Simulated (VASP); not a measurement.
# Co4H6CO3 (Cm) in VASP: single point with PBE+U

Aim: the single point of Co4H6CO3 with PBE+U.

All numbers are computed with VASP 6.6.1; they aren't measurements. Logs are shortened: lines on timing, memory, paths and dates and some standing lists are left out, and cuts for length are marked.

### Step 1. Starting point

The structure is monoclinic, space group Cm (No. 8). The conventional cell has a = 11.120 Å, b = 7.409 Å, c = 3.696 Å, α = 90.00°, β = 93.95°, γ = 90.00°. Co (site symmetry m) is surrounded by 3 O at 1.27 to 1.29 Å. Co (site symmetry m) is surrounded by 2 H at 1.04 Å. Co (site symmetry 1) is surrounded by 2 H at 1.04 Å. Around O (site symmetry m) lie 1 Co at 1.29 Å. O (site symmetry 1) has 1 Co at 1.27 Å as nearest neighbours. C (site symmetry m) is surrounded by 3 Co at 1.29 to 1.34 Å. H (site symmetry 1) is surrounded by 1 Co at 1.04 Å. H (site symmetry 1) has 1 Co at 1.04 Å as nearest neighbours.

The cell was built by a generator and needn't be a form met in nature.

### Step 2. Single point, PBE+U, collinear spin, twin_end start

File INCAR:

```
SYSTEM = Co4H6CO3
PREC = Accurate
ENCUT = 520
EDIFF = 1E-7
ISMEAR = 0
SIGMA = 0.0407
LREAL = .False.
LASPH = .True.
NELM = 150
ALGO = Normal
ISIF = 2
LWAVE = .False.
LCHARG = .False.
ISPIN = 2
MAGMOM = 0.89 0 0.01 0.01 0.19 0.16 0.16 0 0 0 0 0 0 0
LORBIT = 11
LMAXMIX = 4
LDAU = .True.
LDAUTYPE = 2
LDAUL = 2 -1 -1 -1
LDAUU = 5.1 0 0 0
LDAUJ = 0 0 0 0
LDAUPRINT = 1
GGA = PE
NBANDS = 49
```

File KPOINTS:

```
regular mesh
0
Gamma
  3 3 5
  0 0 0
```

File POSCAR:

```
Co4H6CO3
1.0
    4.5653653100      3.7045820800      3.1734317500
    4.5653653100     -3.7045820800      3.1734317500
    1.8954990100      0.0000000000     -3.1734317500
Co O C H
4 3 1 6
Direct
    0.5464000000      0.5464000000      0.0013000000
    0.0971000000      0.0971000000      0.2177000000
    0.4119000000      0.1053000000      0.4840000000
    0.1053000000      0.4119000000      0.4840000000
    0.6512000000      0.6512000000      0.1753000000
    0.6515000000      0.3499000000      0.9057000000
    0.3499000000      0.6515000000      0.9057000000
    0.2000000000      0.2000000000      0.4000000000
    0.2019750000      0.9415380000      0.1411090000
    0.9415380000      0.2019750000      0.1411090000
    0.4718840000      0.1833990000      0.6873640000
    0.1833990000      0.4718840000      0.6873640000
    0.4691160000      0.9526830000      0.3545990000
    0.9526830000      0.4691160000      0.3545990000
```

Potentials or basis: VASP PAW PBE potentials, release 64 (Co, O, C, H).

Started as:

```bash
cat potpaw_PBE.64/Co/POTCAR potpaw_PBE.64/O/POTCAR potpaw_PBE.64/C/POTCAR potpaw_PBE.64/H/POTCAR > POTCAR
mpirun -np 1 vasp_std > vasp.out
```

OUTCAR:

```text
SYSTEM = Co4H6CO3
   PREC = Accurate
   ENCUT = 520
   EDIFF = 1E-7
   ISMEAR = 0
   LREAL = .False.
   LASPH = .True.
   NELM = 150
   ISIF = 2
   ISPIN = 2
   LORBIT = 11
   GGA = PE

 ion  position               nearest neighbor table
   1  0.546  0.546  0.001-   6 1.27   7 1.27   5 1.29
   2  0.097  0.097  0.218-   9 1.04  10 1.04   8 1.29   4 2.29   3 2.29
   3  0.412  0.105  0.484-  13 1.04  11 1.04   8 1.34   4 2.27   2 2.29
   4  0.105  0.412  0.484-  14 1.04  12 1.04   8 1.34   3 2.27   2 2.29
   5  0.651  0.651  0.175-   1 1.29
   6  0.651  0.350  0.906-   1 1.27
   7  0.350  0.651  0.906-   1 1.27
   8  0.200  0.200  0.400-   2 1.29   3 1.34   4 1.34
   9  0.202  0.942  0.141-   2 1.04
  10  0.942  0.202  0.141-   2 1.04
  11  0.472  0.183  0.687-   3 1.04
  12  0.183  0.472  0.687-   4 1.04
  13  0.469  0.953  0.355-   3 1.04
  14  0.953  0.469  0.355-   4 1.04

 -----------------------------------------------------------------------------
|                                                                             |
|           W    W    AA    RRRRR   N    N  II  N    N   GGGG   !!!           |
|           W    W   A  A   R    R  NN   N  II  NN   N  G    G  !!!           |
|           W    W  A    A  R    R  N N  N  II  N N  N  G       !!!           |
|           W WW W  AAAAAA  RRRRR   N  N N  II  N  N N  G  GGG   !            |
|           WW  WW  A    A  R   R   N   NN  II  N   NN  G    G                |
|           W    W  A    A  R    R  N    N  II  N    N   GGGG   !!!           |
|                                                                             |
|     The distance between some ions is very small. Please check the          |
|     nearest-neighbor list in the OUTCAR file.                               |
|     I HOPE YOU KNOW WHAT YOU ARE DOING!                                     |
|                                                                             |
 -----------------------------------------------------------------------------

  LATTYP: Found a base centered monoclinic cell.
 ALAT       =    11.1199333605
 B/A-ratio  =     0.6662957340
 C/A-ratio  =     0.3324146502
 COS(beta)  =    -0.0689481421

  Lattice vectors:

 A1 = (   4.5653653100,   3.7045820800,   3.1734317500)
 A2 = (   4.5653653100,  -3.7045820800,   3.1734317500)
 A3 = (   1.8954990100,   0.0000000000,  -3.1734317500)

Analysis of symmetry for initial positions (statically):
=====================================================================
 Subroutine PRICEL returns:
 Original cell was already a primitive cell.

 Routine SETGRP: Setting up the symmetry group for a
 base centered monoclinic supercell.

 Subroutine GETGRP returns: Found  2 space group operations
 (whereof  2 operations were pure point group operations)
 out of a pool of  4 trial point group operations.

The static configuration has the point symmetry C_1h.

Analysis of symmetry for dynamics (positions and initial velocities):
=====================================================================
 Subroutine PRICEL returns:
 Original cell was already a primitive cell.

 Routine SETGRP: Setting up the symmetry group for a
 base centered monoclinic supercell.

 Subroutine GETGRP returns: Found  2 space group operations
 (whereof  2 operations were pure point group operations)
 out of a pool of  4 trial point group operations.

The dynamic configuration has the point symmetry C_1h.

Analysis of structural, dynamic, and magnetic symmetry:
=====================================================================
 Subroutine PRICEL returns:
 Original cell was already a primitive cell.

 Routine SETGRP: Setting up the symmetry group for a
 base centered monoclinic supercell.

 Subroutine GETGRP returns: Found  2 space group operations
 (whereof  2 operations were pure point group operations)
 out of a pool of  4 trial point group operations.

The overall configuration has the point symmetry C_1h.

[... 281 lines left out ...]
  o =  0.8885  v = -0.5144 -0.0453  0.1292 -0.1927  0.8243  0.0000  0.0000  0.0000  0.0000  0.0000      0.0000  0.0000  0.0000  0.0000  0.0000  0.0000  0.0000  0.0000  0.0000  0.0000
  o =  0.8896  v =  0.0000  0.0000  0.0000  0.0000  0.0000 -0.5200  0.0291  0.1116 -0.2268  0.8154      0.0000  0.0000  0.0000  0.0000  0.0000  0.0000  0.0000  0.0000  0.0000  0.0000
  o =  0.9070  v =  0.4653 -0.7490 -0.3651 -0.0573  0.2931  0.0000  0.0000  0.0000  0.0000  0.0000      0.0000  0.0000  0.0000  0.0000  0.0000  0.0000  0.0000  0.0000  0.0000  0.0000
  o =  0.9078  v =  0.0000  0.0000  0.0000  0.0000  0.0000  0.4411 -0.7255 -0.3940 -0.0435  0.3490      0.0000  0.0000  0.0000  0.0000  0.0000  0.0000  0.0000  0.0000  0.0000  0.0000
  o =  0.9496  v =  0.0000  0.0000  0.0000  0.0000  0.0000 -0.1744 -0.4219  0.3534 -0.7378 -0.3498      0.0000  0.0000  0.0000  0.0000  0.0000  0.0000  0.0000  0.0000  0.0000  0.0000
  o =  0.9498  v =  0.1991  0.4039 -0.3869  0.7127  0.3737  0.0000  0.0000  0.0000  0.0000  0.0000      0.0000  0.0000  0.0000  0.0000  0.0000  0.0000  0.0000  0.0000  0.0000  0.0000
  o =  0.9864  v = -0.6314 -0.1646 -0.7014  0.0380 -0.2843  0.0000  0.0000  0.0000  0.0000  0.0000      0.0000  0.0000  0.0000  0.0000  0.0000  0.0000  0.0000  0.0000  0.0000  0.0000
  o =  0.9869  v =  0.0000  0.0000  0.0000  0.0000  0.0000 -0.6360 -0.1521 -0.6962  0.0428 -0.2930      0.0000  0.0000  0.0000  0.0000  0.0000  0.0000  0.0000  0.0000  0.0000  0.0000

 number of electron      63.9999991 magnetization       0.0000082

 Free energy of the ion-electron system (eV)
  ---------------------------------------------------
  ext. energy  EPLUGINS =         0.00000000
  ---------------------------------------------------
  free energy    TOTEN  =        -6.27354732 eV

  energy without entropy =       -6.27354732  energy(sigma->0) =       -6.27354732

 E-fermi :   1.8817     XC(G=0):  -8.4453

 val. band max:        1.7196483101   @ k =   0.3333   0.3333   0.2000
 cond. band min:       2.0411227070   @ k =   0.3333   0.3333   0.0000
 fundamental gap:      0.3214743969
 Fermi energy:         1.8816898762

 spin component 1

 k-point     1 :       0.0000    0.0000    0.0000
  band No.  band energies     occupation
      1     -19.4391      1.00000
      2     -18.7409      1.00000
      3     -18.2430      1.00000
      4     -10.8443      1.00000
      5      -8.8580      1.00000
      6      -8.7370      1.00000
[... 741 lines left out ...]
     43       8.6591      0.00000
     44       8.9318      0.00000
 Fermi energy:         1.8816898762

 spin component 2

 k-point     1 :       0.0000    0.0000    0.0000
  band No.  band energies     occupation
      1     -19.5262      1.00000
      2     -18.4397      1.00000
      3     -18.3914      1.00000
      4     -10.8499      1.00000
      5      -8.9002      1.00000
      6      -8.6886      1.00000
[... 741 lines left out ...]
     43       8.6548      0.00000
     44       8.9782      0.00000
 [bands above 44 left out]

------------------------ aborting loop because EDIFF is reached ----------------------------------------

  FORCE on cell =-STRESS in cart. coord.  units (eV):
  Direction    XX          YY          ZZ          XY          YZ          ZX
  --------------------------------------------------------------------------------------
  -------------------------------------------------------------------------------------
  Total      177.6997435    176.3917084      2.6446267      0.0000000      0.0000000     -3.9629839
  in kB     1874.1674143   1860.3718019     27.8924051      0.0000000      0.0000000    -41.7968828
  external PRESSURE =    1254.1438738 kB  Pullay stress =       0.0000000 kB

 VOLUME and BASIS-vectors are now :
 -----------------------------------------------------------------------------
  energy-cutoff  :      520.00
  volume of cell :      151.91
      direct lattice vectors                 reciprocal lattice vectors
     4.565365310  3.704582080  3.173431750     0.077389026  0.134967991  0.046224666
     4.565365310 -3.704582080  3.173431750     0.077389026 -0.134967991  0.046224666
     1.895499010  0.000000000 -3.173431750     0.154778053  0.000000000 -0.222666945

 POSITION                                       TOTAL-FORCE (eV/Angst)
 -----------------------------------------------------------------------------------
      4.99150      0.00000      3.46380         4.075492      0.000000     -3.443959
      1.29924      0.00000     -0.07458       -15.492957      0.000000     -5.797962
      3.27863      1.13582      0.10536         5.193290      7.211387      4.665237
      3.27863     -1.13582      0.10536         5.193290     -7.211387      4.665237
      6.27821      0.00000      3.57677        32.254289      0.000000      2.895021
      6.28851      1.11730      0.30370       -18.129946     32.733881      0.301680
      6.28851     -1.11730      0.30370       -18.129946    -32.733881      0.301680
      2.58435      0.00000      0.00000         6.101456      0.000000     -2.180828
      5.48803     -2.73977      3.18106        -6.588259     18.363052      1.988480
      5.48803      2.73977      3.18106        -6.588259    -18.363052      1.988480
      4.29450      1.06872     -0.10181        19.004550     -1.838566     -4.398262
      4.29450     -1.06872     -0.10181        19.004550      1.838566     -4.398262
      7.16317     -1.79141      3.38669       -12.948775     14.366478      1.706730
      7.16317      1.79141      3.38669       -12.948775    -14.366478      1.706730
 -----------------------------------------------------------------------------------
    total drift:                                0.001020      0.000000      0.000141

  FREE ENERGIE OF THE ION-ELECTRON SYSTEM (eV)
  ---------------------------------------------------
  free  energy   TOTEN  =        -6.2735473191 eV

  energy  without entropy=       -6.2735473189  energy(sigma->0) =       -6.27354732

 total charge

# of ion       s       p       d       tot
------------------------------------------
    1        1.223   2.051   9.506  12.780
    2        0.826   0.824   9.176  10.827
    3        0.815   0.784   9.086  10.685
    4        0.815   0.784   9.086  10.685
    5        1.645   3.517   0.000   5.163
    6        1.654   3.531   0.000   5.185
    7        1.654   3.531   0.000   5.185
    8        1.118   2.033   0.000   3.151
    9        0.662   0.151   0.000   0.812
   10        0.662   0.151   0.000   0.812
   11        0.667   0.147   0.000   0.813
   12        0.667   0.147   0.000   0.813
   13        0.659   0.151   0.000   0.810
   14        0.659   0.151   0.000   0.810
--------------------------------------------------
tot         13.726  17.953  36.855  68.534

 magnetization (x)

# of ion       s       p       d       tot
------------------------------------------
    1        0.001  -0.000   0.018   0.018
    2       -0.001  -0.009  -0.001  -0.011
    3       -0.001  -0.003  -0.005  -0.009
    4       -0.001  -0.003  -0.005  -0.009
    5        0.003   0.266   0.000   0.268
    6       -0.002  -0.117   0.000  -0.119
    7       -0.002  -0.117   0.000  -0.119
    8       -0.000  -0.000   0.000  -0.000
    9       -0.003  -0.000   0.000  -0.003
   10       -0.003  -0.000   0.000  -0.003
   11       -0.002  -0.000   0.000  -0.002
   12       -0.002  -0.000   0.000  -0.002
   13        0.001  -0.000   0.000   0.000
   14        0.001  -0.000   0.000   0.000
--------------------------------------------------
tot         -0.010   0.013   0.007   0.010
```

It took 13 min on 1 thread of AMD EPYC 9R45 (Zen 5), shared host; peak memory 0.38 GiB.

What came out:

```
Free energy                                       : -6.2735 eV
Pressure                                          : 125.4 GPa
Largest force                                     : 37.420 eV/Å
Band gap on the k mesh                            : 0.32 eV, indirect (least direct gap 0.36 eV)
Net moment                                        : 0.00 μB per cell
Site moments                                      : Co +0.02, -0.01; O +0.27, -0.12; C -0.00; H -0.00, +0.00 μB
All electrons inside the program's atomic spheres : Co 12.78, 10.83, 10.69; O 5.16, 5.18; C 3.15; H 0.81
```

Forces on the atoms (eV/Å):
```
Co    4.075   0.000  -3.444
Co  -15.493   0.000  -5.798
Co    5.193   7.211   4.665
Co    5.193  -7.211   4.665
O    32.254   0.000   2.895
O   -18.130  32.734   0.302
O   -18.130 -32.734   0.302
C     6.101   0.000  -2.181
H    -6.588  18.363   1.988
H    -6.588 -18.363   1.988
H    19.005  -1.839  -4.398
H    19.005   1.839  -4.398
H   -12.949  14.366   1.707
H   -12.949 -14.366   1.707
```

Stress tensor (GPa, compression positive):
```
187.42   0.00  -4.18
  0.00 186.04   0.00
 -4.18   0.00   2.79
```

Eigenvalues of the final occupation matrices:
| site | spin | trace | eigenvalues |
| --- | --- | --- | --- |
| site 1 d | 1 | 4.84 | 0.61 0.99 1.00 1.10 1.14 |
| site 1 d | 2 | 4.83 | 0.60 0.99 1.00 1.10 1.14 |
| site 2 d | 1 | 4.63 | 0.87 0.90 0.92 0.95 1.00 |
| site 2 d | 2 | 4.64 | 0.87 0.90 0.92 0.95 1.00 |
| site 3 d | 1 | 4.59 | 0.86 0.89 0.91 0.95 0.99 |
| site 3 d | 2 | 4.59 | 0.86 0.89 0.91 0.95 0.99 |
| site 4 d | 1 | 4.59 | 0.86 0.89 0.91 0.95 0.99 |
| site 4 d | 2 | 4.59 | 0.86 0.89 0.91 0.95 0.99 |

Caveat: the pressure on the cell as given is tens of GPa; an odd mesh through Γ misses points on the zone boundary, where band edges often lie; forces of over 1 eV/Å show positions far from the minimum, so gaps and moduli don't describe the material at rest.
